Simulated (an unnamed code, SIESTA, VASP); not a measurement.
**Zr₂Au (I4/mmm, 3 atoms in the cell) computed with different codes at matched settings**

Self-consistent single point.

```
CELL_PARAMETERS angstrom
     -1.65018     1.65018     5.82547
      1.65018    -1.65018     5.82547
      1.65018     1.65018    -5.82547
ATOMIC_POSITIONS crystal
  Zr 0.65970 0.65970 0.00000
  Zr 0.34030 0.34030 0.00000
  Au 0.00000 0.00000 0.00000
```

Shared settings, as the unnamed code writes them: kpoints.mp_grid.grid = 10 10 10; magnetization.spin_orbit = true; scf.occupations.method = fermi_dirac; scf.occupations.width = 0.05 eV. Potentials and cutoffs stand in the table.

| code | model | pressure (GPa) | largest force (eV/Å) | cutoff |
|---|---|---|---|---|
| VASP | PBEsol, spin-orbit coupling, VASP's PBE PAW potentials (set 64) | -4.80 | 0.096 | 300 eV |
| SIESTA | GGA PBEsol with spin-orbit coupling, numerical atomic orbitals TZP, PseudoDojo PBEsol fully relativistic norm-conserving potentials (rewritten from UPF to PSML) | – | 0.149 | grid 350 Ry |
| unnamed code | PBEsol with spin-orbit coupling, PAW files made with PBE | -4.35 | 0.094 | default |

A dash marks a value that a program does not give, or that is left out as unsure.

The spread over the programs that give each value: pressure within 0.45 GPa; largest force within 0.055 eV/Å.

SIESTA uses small atom-centred bases, whose incompleteness enters pressures, forces and empty levels differently from a plane-wave cutoff. The unnamed code's pressure is given at a fixed set of plane waves, as the other plane-wave codes print theirs; with its correction for the finite basis it is -4.27 GPa.

VASP's run is marked for a possible Pulay error in its stress at this cutoff; no cutoff test was made.

The starting cell comes from a database of computed structures (which also holds hypothetical and non-ambient phases and stackings), without a prior relaxation at this level.

Keys are those of the unnamed code.
